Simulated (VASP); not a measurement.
OSZICAR of a VASP run on HfO₂:

OSZICAR:
```
       N       E                     dE             d eps       ncg     rms          rms(c)
DAV:   1    -0.119820826005E+03   -0.11982E+03   -0.29494E-05  1136   0.418E-02    0.103E-02
DAV:   2    -0.119820823808E+03    0.21965E-05   -0.82497E-06   964   0.203E-02    0.487E-03
DAV:   3    -0.119820823297E+03    0.51156E-06   -0.14012E-06   708   0.924E-03    0.329E-03
DAV:   4    -0.119820823053E+03    0.24359E-06   -0.94357E-07   596   0.642E-03
   1 F= -.11982082E+03 E0= -.11982082E+03  d E =-.238731E-18
```

### Question
Which electronic solver shows in the log?

### Answer
It is blocked Davidson (ALGO = Normal, or the opening steps of other solvers). The INCAR had ALGO = Normal.

### Question
Can the final energy be trusted as converged?

### Answer
The calculation finished and met its thresholds. It stopped with EDIFF = 1E-6, NELM = 100 (PBE GGA, plane waves, VASP's PBE PAW potentials (set 64)).

The cell is a thin slab with vacuum, built from HfO2 (fluorite, the high-temperature cubic form, which is unstable at 0 K; the monoclinic form is the stable one): (111) face.
